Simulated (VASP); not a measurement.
Data:

```
CELL_PARAMETERS angstrom
      4.61341     0.00000     0.00000
      0.00000     4.61341     0.00000
      0.00000     0.00000     4.61341
ATOMIC_POSITIONS crystal
  V  0.25000 0.00000 0.50000
  V  0.75000 0.00000 0.50000
  V  0.50000 0.75000 0.00000
  V  0.50000 0.25000 0.00000
  V  0.00000 0.50000 0.75000
  V  0.00000 0.50000 0.25000
  Si 0.00000 0.00000 0.00000
  Si 0.50000 0.50000 0.50000
```

These are PBE GGA, VASP's PBE PAW potentials (set 64) (plane waves; VASP) values and carry that method's errors. Run with 300 eV cut-off, 5×5×5 Γ-centred mesh, Fermi-Dirac smearing of 0.10 eV, potentials V_sv Si.

At this cut-off the stress carries a Pulay error, which pulls relaxed volumes low. The run has a spin-polarised start.

Q: Give the stress tensor in GPa (positive for a compressed cell).

A: 
```
12.43   0.00   0.00
 0.00  12.43   0.00
 0.00   0.00  12.43
```
The pressure is its mean diagonal, 12.43 GPa.

The structure comes from a computed database's V3Si entry; how it stands against other phases isn't given here. The cell was not relaxed at this level.
